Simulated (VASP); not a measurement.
Method: PBE GGA, VASP's PBE PAW potentials (set 64) (plane waves; VASP).

A VASP calculation is set up with these files.

### INCAR
```
! general
SYSTEM  = Sn23O47
PREC    = Normal
ENCUT   = 400   ! plane-wave cut-off (eV)
LREAL   = Auto   ! projection in real space or not
LASPH   = .TRUE.
ISYM    = 0

! electronic loop
EDIFF   = 1E-5   ! SCF stop (eV)
NELM    = 100
NELMIN  = 4
ALGO    = Fast
LMAXMIX = 4   ! l cut-off of mixed one-centre charges

! smearing
ISMEAR  = 0   ! Gaussian
SIGMA   = 0.05

! functional
GGA     = PE   ! PBE

! spin
ISPIN   = 2
MAGMOM  = 70*0.0286
NUPDOWN = 2

! ions
IBRION  = 2   ! conjugate gradients
NSW     = 60   ! most ionic steps
ISIF    = 2
EDIFFG  = -0.03   ! ionic stop

! output
LWAVE   = .FALSE.
LCHARG  = .FALSE.
LORBIT  = 10
```

### KPOINTS
```
Automatic mesh
0
Gamma
1 1 1
0 0 0
```

### POSCAR
```
Sn23O47
1
    9.6498236311     0.0000000000     0.0000000000
    0.0000000000     9.6498236311     0.0000000000
    0.0000000000     0.0000000000     9.7143058054
Sn O
23 47
Direct
  0.0000000000   0.0000000000   0.0000000000
  0.2500000000   0.2500000000   0.1666670000
  0.0000000000   0.0000000000   0.3333330000
  0.2500000000   0.2500000000   0.5000000000
  0.0000000000   0.0000000000   0.6666670000
  0.2500000000   0.2500000000   0.8333330000
  0.0000000000   0.5000000000   0.0000000000
  0.2500000000   0.7500000000   0.1666670000
  0.0000000000   0.5000000000   0.3333330000
  0.2500000000   0.7500000000   0.5000000000
  0.0000000000   0.5000000000   0.6666670000
  0.2500000000   0.7500000000   0.8333330000
  0.5000000000   0.0000000000   0.0000000000
  0.7500000000   0.2500000000   0.1666670000
  0.5000000000   0.0000000000   0.3333330000
  0.7500000000   0.2500000000   0.5000000000
  0.5000000000   0.0000000000   0.6666670000
  0.7500000000   0.2500000000   0.8333330000
  0.4983080000   0.4995700000   0.9958660000
  0.7500000000   0.7500000000   0.1666670000
  0.7500000000   0.7500000000   0.5000000000
  0.5010220000   0.4955450000   0.6694220000
  0.7500000000   0.7500000000   0.8333330000
  0.1535000000   0.1535000000   0.0000000000
  0.4035000000   0.0965000000   0.1666670000
  0.0965000000   0.4035000000   0.1666670000
  0.3465000000   0.3465000000   0.0000000000
  0.1535000000   0.1535000000   0.3333330000
  0.4035000000   0.0965000000   0.5000000000
  0.0965000000   0.4035000000   0.5000000000
  0.3447050000   0.3422530000   0.3300770000
  0.1535000000   0.1535000000   0.6666670000
  0.4035000000   0.0965000000   0.8333330000
  0.0965000000   0.4035000000   0.8333330000
  0.3465000000   0.3465000000   0.6666670000
  0.1535000000   0.6535000000   0.0000000000
  0.0965000000   0.9035000000   0.1666670000
  0.3465000000   0.8465000000   0.0000000000
  0.1535000000   0.6535000000   0.3333330000
  0.4043910000   0.5935500000   0.5029930000
  0.0965000000   0.9035000000   0.5000000000
  0.3465000000   0.8465000000   0.3333330000
  0.1535000000   0.6535000000   0.6666670000
  0.4035000000   0.5965000000   0.8333330000
  0.0965000000   0.9035000000   0.8333330000
  0.3465000000   0.8465000000   0.6666670000
  0.6535000000   0.1535000000   0.0000000000
  0.9035000000   0.0965000000   0.1666670000
  0.5948500000   0.3997080000   0.1627860000
  0.8465000000   0.3465000000   0.0000000000
  0.6535000000   0.1535000000   0.3333330000
  0.9035000000   0.0965000000   0.5000000000
  0.5993730000   0.4086110000   0.4954740000
  0.8465000000   0.3465000000   0.3333330000
  0.6535000000   0.1535000000   0.6666670000
  0.9035000000   0.0965000000   0.8333330000
  0.5965000000   0.4035000000   0.8333330000
  0.8465000000   0.3465000000   0.6666670000
  0.6535000000   0.6535000000   0.0000000000
  0.9035000000   0.5965000000   0.1666670000
  0.5965000000   0.9035000000   0.1666670000
  0.8465000000   0.8465000000   0.0000000000
  0.6580320000   0.6543650000   0.3305490000
  0.9035000000   0.5965000000   0.5000000000
  0.5965000000   0.9035000000   0.5000000000
  0.8465000000   0.8465000000   0.3333330000
  0.6535000000   0.6535000000   0.6666670000
  0.9035000000   0.5965000000   0.8333330000
  0.5965000000   0.9035000000   0.8333330000
  0.8465000000   0.8465000000   0.6666670000
```

POTCAR, in this order: Sn O (PBE.64 set). Program: vasp_gam.

The supercell is sampled at Γ alone, which is coarse: total energies, pressure and levels can be off, energies of defects by several tenths of an eV.

Problem. Predict the energy per atom (σ→0).

Solution. 
```json
{
 "energy per atom (σ→0)": "-6.150 eV/atom"
}
```

OSZICAR:
```
...
RMM:   7    -0.430490096697E+03    0.84569E-05   -0.49617E-05   741   0.131E-02
  22 F= -.43049010E+03 E0= -.43048430E+03  d E =-.464080E-03  mag=     2.0000
       N       E                     dE             d eps       ncg     rms          rms(c)
DAV:   1    -0.430490100242E+03    0.49113E-05   -0.15267E-02   984   0.306E-01    0.246E-02
RMM:   2    -0.430490128377E+03   -0.28135E-04   -0.30552E-04   900   0.401E-02    0.281E-02
RMM:   3    -0.430490129017E+03   -0.63995E-06   -0.27296E-05   593   0.123E-02    0.223E-02
RMM:   4    -0.430490127496E+03    0.15207E-05   -0.64715E-06   506   0.528E-03
  23 F= -.43049013E+03 E0= -.43048440E+03  d E =-.494879E-03  mag=     2.0000
```

The cell is a supercell with a defect, built from SnO2 (rutile): vac_Sn-vac_O. NUPDOWN holds its total moment at 2 μB, so this needn't be the spin state of lowest energy.
